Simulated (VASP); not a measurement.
# CrTe2 (P-3m1) in VASP: single point with PBEsol+U

Aim: the single point of CrTe2 with PBEsol+U.

Program: VASP 6.6.1. These are calculated values, not measurements. Logs are shortened: lines on timing, memory, paths and dates and some standing lists are left out, and cuts for length are marked.

## Step 1: The cell of the first run

Symmetry: P-3m1, No. 164, trigonal system. The conventional cell has a = 3.806 Å, b = 3.806 Å, c = 5.759 Å, α = 90.00°, β = 90.00°, γ = 120.00°. Cr (site symmetry -3m) has 6 Te at 2.68 Å within 3.5 Å. Within 3.5 Å of Te (site symmetry 3m) lie 3 Cr at 2.68 Å and 3 Te at 3.46 Å.

## Step 2: Single point, PBEsol+U, collinear spin, antiferromagnetic start

Contents of INCAR:

```
PREC = Accurate
ENCUT = 520
EDIFF = 1E-7
ISMEAR = -1
SIGMA = 0.05
LREAL = False
LASPH = True
NELM = 150
ALGO = Normal
ISIF = 2
LWAVE = False
LCHARG = False
ISPIN = 2
MAGMOM = 3.57 -3.57 -0.21 0.21 0.21 -0.21
LORBIT = 11
LMAXMIX = 4
LDAU = True
LDAUTYPE = 2
LDAUL = 2 -1
LDAUU = 2.62 0
LDAUJ = 0 0
LDAUPRINT = 1
GGA = PS
NBANDS = 37
```

Contents of KPOINTS:

```
Automatic mesh
0
Gamma
  10 10 3
```

Contents of POSCAR:

```
CrTe2
1.0
    3.8057471480      0.0000279440      0.0000000000
   -1.9028977740      3.2958597380      0.0000000000
    0.0000000000      0.0000000000     11.5184834460
Cr Te
2 4
Direct
    0.0000000000      0.0000000000      0.0000000000
    0.0000000000      0.0000000000      0.5000000000
    0.3333333330      0.6666666670      0.1339537510
    0.3333333330      0.6666666670      0.6339537510
    0.6666666670      0.3333333330      0.3660462490
    0.6666666670      0.3333333330      0.8660462490
```

Potentials or basis: VASP PAW PBE potentials, release 64 (Cr_pv, Te).

Command:

```console
$ cat potpaw_PBE.64/Cr_pv/POTCAR potpaw_PBE.64/Te/POTCAR > POTCAR
$ mpirun -np 1 vasp_std > vasp.out
```

OUTCAR:

```text
PREC = Accurate
   ENCUT = 520
   EDIFF = 1E-7
   ISMEAR = -1
   LREAL = False
   LASPH = True
   NELM = 150
   ISIF = 2
   ISPIN = 2
   LORBIT = 11
   GGA = PS

 ion  position               nearest neighbor table
   1  0.000  0.000  0.000-   3 2.68   6 2.68   3 2.68   6 2.68   6 2.68   3 2.68
   2  0.000  0.000  0.500-   4 2.68   5 2.68   4 2.68   5 2.68   5 2.68   4 2.68
   3  0.333  0.667  0.134-   1 2.68   1 2.68   1 2.68   5 3.46   5 3.46   5 3.46
   4  0.333  0.667  0.634-   2 2.68   2 2.68   2 2.68   6 3.46   6 3.46   6 3.46
   5  0.667  0.333  0.366-   2 2.68   2 2.68   2 2.68   3 3.46   3 3.46   3 3.46
   6  0.667  0.333  0.866-   1 2.68   1 2.68   1 2.68   4 3.46   4 3.46   4 3.46
[... 7 lines left out ...]
 A1 = (   3.8057471480,   0.0000279440,   0.0000000000)
 A2 = (  -1.9028977740,   3.2958597380,   0.0000000000)
 A3 = (   0.0000000000,   0.0000000000,  11.5184834460)

Analysis of symmetry for initial positions (statically):
=====================================================================
 Subroutine PRICEL returns following result:

  LATTYP: Found a hexagonal cell.
 ALAT       =     3.8057471481
 C/A-ratio  =     1.5133011992
[... 12 lines left out ...]
 Subroutine GETGRP returns: Found 12 space group operations
 (whereof 12 operations were pure point group operations)
 out of a pool of 24 trial point group operations.

The static configuration has the point symmetry D_3d.

Analysis of symmetry for dynamics (positions and initial velocities):
=====================================================================
 Subroutine PRICEL returns following result:

  LATTYP: Found a hexagonal cell.
 ALAT       =     3.8057471481
 C/A-ratio  =     1.5133011992
[... 12 lines left out ...]
 Subroutine GETGRP returns: Found 12 space group operations
 (whereof 12 operations were pure point group operations)
 out of a pool of 24 trial point group operations.

The dynamic configuration has the point symmetry D_3d.

Analysis of structural, dynamic, and magnetic symmetry:
=====================================================================
 Subroutine PRICEL returns following result:

  LATTYP: Found a hexagonal cell.
 ALAT       =     3.8057471481
 C/A-ratio  =     1.5133011992
[... 12 lines left out ...]
 Subroutine GETGRP returns: Found 12 space group operations
 (whereof 12 operations were pure point group operations)
 out of a pool of 24 trial point group operations.

The overall configuration has the point symmetry D_3d.

 Subroutine INISYM returns: Found 12 space group operations
 (whereof 12 operations are pure point group operations),
 and found     2 'primitive' translations

----------------------------------------------------------------------------------------

                                     Primitive cell

  volume of cell :      72.2397

  direct lattice vectors                    reciprocal lattice vectors
     3.805747148  0.000027944  0.000000000     0.262759380  0.151706771  0.000000000
    -1.902897774  3.295859738  0.000000000    -0.000002228  0.303409684  0.000000000
     0.000000000  0.000000000  5.759241723     0.000000000  0.000000000  0.173633969

  length of vectors
     3.805747148  3.805747148  5.759241723     0.303409684  0.303409684  0.173633969

  position of ions in fractional coordinates (direct lattice)
     0.000000000  0.000000000  0.000000000
     0.333333333  0.666666667  0.267907502
     0.666666667  0.333333333  0.732092498

  ion indices of the primitive-cell ions
   primitive index   ion index
                 1           1
                 2           3
                 3           6

[... 140 lines left out ...]
  o =  0.1934  v =  0.0000  0.0000  0.0000  0.0000  0.0000 -0.5417  0.1543  0.0000  0.8200 -0.1019      0.0000  0.0000  0.0000  0.0000  0.0000  0.0000  0.0000  0.0000  0.0000  0.0000
  o =  0.5571  v = -0.0982 -0.8328  0.0000  0.1567  0.5218  0.0000  0.0000  0.0000  0.0000  0.0000      0.0000  0.0000  0.0000  0.0000  0.0000  0.0000  0.0000  0.0000  0.0000  0.0000
  o =  0.5571  v = -0.5218  0.1567 -0.0000  0.8328 -0.0982  0.0000  0.0000  0.0000  0.0000  0.0000      0.0000  0.0000  0.0000  0.0000  0.0000  0.0000  0.0000  0.0000  0.0000  0.0000
  o =  0.8622  v = -0.0000 -0.0000 -1.0000 -0.0000 -0.0000  0.0000  0.0000  0.0000  0.0000  0.0000      0.0000  0.0000  0.0000  0.0000  0.0000  0.0000  0.0000  0.0000  0.0000  0.0000
  o =  0.8624  v =  0.1567 -0.5218  0.0000  0.0982 -0.8328  0.0000  0.0000  0.0000  0.0000  0.0000      0.0000  0.0000  0.0000  0.0000  0.0000  0.0000  0.0000  0.0000  0.0000  0.0000
  o =  0.8624  v =  0.8328  0.0982 -0.0000  0.5218  0.1567  0.0000  0.0000  0.0000  0.0000  0.0000      0.0000  0.0000  0.0000  0.0000  0.0000  0.0000  0.0000  0.0000  0.0000  0.0000

atom =   2  type =  1  l = 2

 onsite density matrix

spin component  1

  0.0846 -0.0000 -0.0000 -0.0719 -0.0000
 -0.0000  0.1459  0.0000  0.0000 -0.0719
 -0.0000  0.0000  0.0337  0.0000 -0.0000
 -0.0719  0.0000  0.0000  0.1459  0.0000
 -0.0000 -0.0719 -0.0000  0.0000  0.0846

spin component  2

  0.7763  0.0000 -0.0000  0.1374 -0.0000
  0.0000  0.6431 -0.0000  0.0000  0.1374
 -0.0000 -0.0000  0.8622 -0.0000 -0.0000
  0.1374  0.0000 -0.0000  0.6431 -0.0000
 -0.0000  0.1374 -0.0000 -0.0000  0.7763

 occupancies and eigenvectors

  o =  0.0337  v = -0.0000 -0.0000 -1.0000 -0.0000 -0.0000  0.0000  0.0000  0.0000  0.0000  0.0000      0.0000  0.0000  0.0000  0.0000  0.0000  0.0000  0.0000  0.0000  0.0000  0.0000
  o =  0.0371  v = -0.1543  0.5416 -0.0000 -0.1019  0.8200  0.0000  0.0000  0.0000  0.0000  0.0000      0.0000  0.0000  0.0000  0.0000  0.0000  0.0000  0.0000  0.0000  0.0000  0.0000
  o =  0.0371  v = -0.8200 -0.1019  0.0000 -0.5416 -0.1543  0.0000  0.0000  0.0000  0.0000  0.0000      0.0000  0.0000  0.0000  0.0000  0.0000  0.0000  0.0000  0.0000  0.0000  0.0000
  o =  0.1934  v =  0.1019  0.8200  0.0000 -0.1543 -0.5417  0.0000  0.0000  0.0000  0.0000  0.0000      0.0000  0.0000  0.0000  0.0000  0.0000  0.0000  0.0000  0.0000  0.0000  0.0000
  o =  0.1934  v = -0.5417  0.1543  0.0000  0.8200 -0.1019  0.0000  0.0000  0.0000  0.0000  0.0000      0.0000  0.0000  0.0000  0.0000  0.0000  0.0000  0.0000  0.0000  0.0000  0.0000
  o =  0.5571  v =  0.0000  0.0000  0.0000  0.0000  0.0000 -0.0982 -0.8328  0.0000  0.1567  0.5218      0.0000  0.0000  0.0000  0.0000  0.0000  0.0000  0.0000  0.0000  0.0000  0.0000
  o =  0.5571  v =  0.0000  0.0000  0.0000  0.0000  0.0000 -0.5218  0.1567 -0.0000  0.8328 -0.0982      0.0000  0.0000  0.0000  0.0000  0.0000  0.0000  0.0000  0.0000  0.0000  0.0000
  o =  0.8622  v =  0.0000  0.0000  0.0000  0.0000  0.0000 -0.0000 -0.0000 -1.0000 -0.0000 -0.0000      0.0000  0.0000  0.0000  0.0000  0.0000  0.0000  0.0000  0.0000  0.0000  0.0000
  o =  0.8624  v =  0.0000  0.0000  0.0000  0.0000  0.0000  0.1567 -0.5218  0.0000  0.0982 -0.8328      0.0000  0.0000  0.0000  0.0000  0.0000  0.0000  0.0000  0.0000  0.0000  0.0000
  o =  0.8624  v =  0.0000  0.0000  0.0000  0.0000  0.0000  0.8328  0.0982 -0.0000  0.5218  0.1567      0.0000  0.0000  0.0000  0.0000  0.0000  0.0000  0.0000  0.0000  0.0000  0.0000

 number of electron      48.0000005 magnetization      -0.0000000

 Free energy of the ion-electron system (eV)
  ---------------------------------------------------
  ext. energy  EPLUGINS =         0.00000000
  ---------------------------------------------------
  free energy    TOTEN  =       -31.75265904 eV

  energy without entropy =      -31.72987490  energy(sigma->0) =      -31.74126697

 E-fermi :   7.2779     XC(G=0): -10.4483

 val. band max:        7.2264398184   @ k =   0.1000   0.0000   0.0000
 cond. band min:       7.2873938323   @ k =   0.4000  -0.0000   0.3333
 fundamental gap:      0.0609540139
 Fermi energy:         7.2779169776

 spin component 1

 k-point     1 :       0.0000    0.0000    0.0000
  band No.  band energies     occupation
      1     -36.3806      1.00000
      2     -36.3636      1.00000
      3     -36.3636      1.00000
      4     -33.2114      1.00000
      5     -33.1465      1.00000
      6     -33.1465      1.00000
[... 1865 lines left out ...]
     35      12.3259      0.00000
     36      13.1555      0.00000

 [... further k-points ...]

 [bands above 36 left out]

------------------------ aborting loop because EDIFF is reached ----------------------------------------

  FORCE on cell =-STRESS in cart. coord.  units (eV):
  Direction    XX          YY          ZZ          XY          YZ          ZX
  --------------------------------------------------------------------------------------
  -------------------------------------------------------------------------------------
  Total        2.5072439      2.5072439      2.0545509      0.0000000      0.0000000      0.0000000
  in kB       27.8036217     27.8036216     22.7835651      0.0000000      0.0000000      0.0000000
  external PRESSURE =      26.1302695 kB  Pullay stress =       0.0000000 kB

 VOLUME and BASIS-vectors are now :
 -----------------------------------------------------------------------------
  energy-cutoff  :      520.00
  volume of cell :      144.48
      direct lattice vectors                 reciprocal lattice vectors
     3.805747148  0.000027944  0.000000000     0.262759380  0.151706771  0.000000000
    -1.902897774  3.295859738  0.000000000    -0.000002228  0.303409684  0.000000000
     0.000000000  0.000000000 11.518483446     0.000000000  0.000000000  0.086816985

 POSITION                                       TOTAL-FORCE (eV/Angst)
 -----------------------------------------------------------------------------------
      0.00000      0.00000      0.00000         0.000000     -0.000000     -0.000000
      0.00000      0.00000      5.75924         0.000000     -0.000000     -0.000000
     -0.00002      2.19725      1.54294        -0.000000      0.000000      0.000370
     -0.00002      2.19725      7.30219        -0.000000      0.000000      0.000370
      1.90287      1.09864      4.21630         0.000000     -0.000000     -0.000370
      1.90287      1.09864      9.97554        -0.000000     -0.000000     -0.000370
 -----------------------------------------------------------------------------------
    total drift:                                0.000000      0.000000      0.000000

  FREE ENERGIE OF THE ION-ELECTRON SYSTEM (eV)
  ---------------------------------------------------
  free  energy   TOTEN  =       -31.7526590364 eV

  energy  without entropy=      -31.7298749008  energy(sigma->0) =      -31.74126697

 total charge

# of ion       s       p       d       tot
------------------------------------------
    1        0.282   6.248   4.170  10.700
    2        0.282   6.248   4.170  10.700
    3        1.389   1.960   0.045   3.395
    4        1.389   1.960   0.045   3.395
    5        1.389   1.960   0.045   3.395
    6        1.389   1.960   0.045   3.395
--------------------------------------------------
tot          6.123  20.339   8.519  34.981

 magnetization (x)

# of ion       s       p       d       tot
------------------------------------------
    1        0.045   0.036   3.195   3.276
    2       -0.045  -0.036  -3.195  -3.276
    3       -0.001  -0.206   0.009  -0.198
    4        0.001   0.206  -0.009   0.198
    5        0.001   0.206  -0.009   0.198
    6       -0.001  -0.206   0.009  -0.198
--------------------------------------------------
tot          0.000   0.000  -0.000   0.000
```

It took 8.4 min on 1 thread of Intel Xeon Platinum 8259CL at 2.50GHz (Skylake/Cascade Lake), shared host; peak memory 0.48 GiB.

What came out:

* Free energy: -31.7527 eV
* Pressure: 2.6 GPa
* Band gap on the k mesh: zero (filled and empty bands overlap)
* Net moment: 0.00 μB per cell
* Site moments: Cr +3.28, -3.28; Te -0.20, +0.20 (each value once) μB
* Valence electrons inside the program's atomic spheres: Cr 10.70; Te 3.40

Stress tensor (GPa, compression positive):
```
2.78 0.00 0.00
0.00 2.78 0.00
0.00 0.00 2.28
```

Eigenvalues of the final occupation matrices:
| site | spin | trace | eigenvalues |
| --- | --- | --- | --- |
| site 1 d | 1 | 3.70 | 0.56 0.56 0.86 0.86 0.86 |
| site 1 d | 2 | 0.49 | 0.03 0.04 0.04 0.19 0.19 |
| site 2 d | 1 | 0.49 | 0.03 0.04 0.04 0.19 0.19 |
| site 2 d | 2 | 3.70 | 0.56 0.56 0.86 0.86 0.86 |

Caveat: the PAW data sets were made with another functional, which shifts forces and pressure a little; spin-orbit coupling is left out, which moves the levels of the heavy elements; the U is typed as a test and isn't derived for this compound.
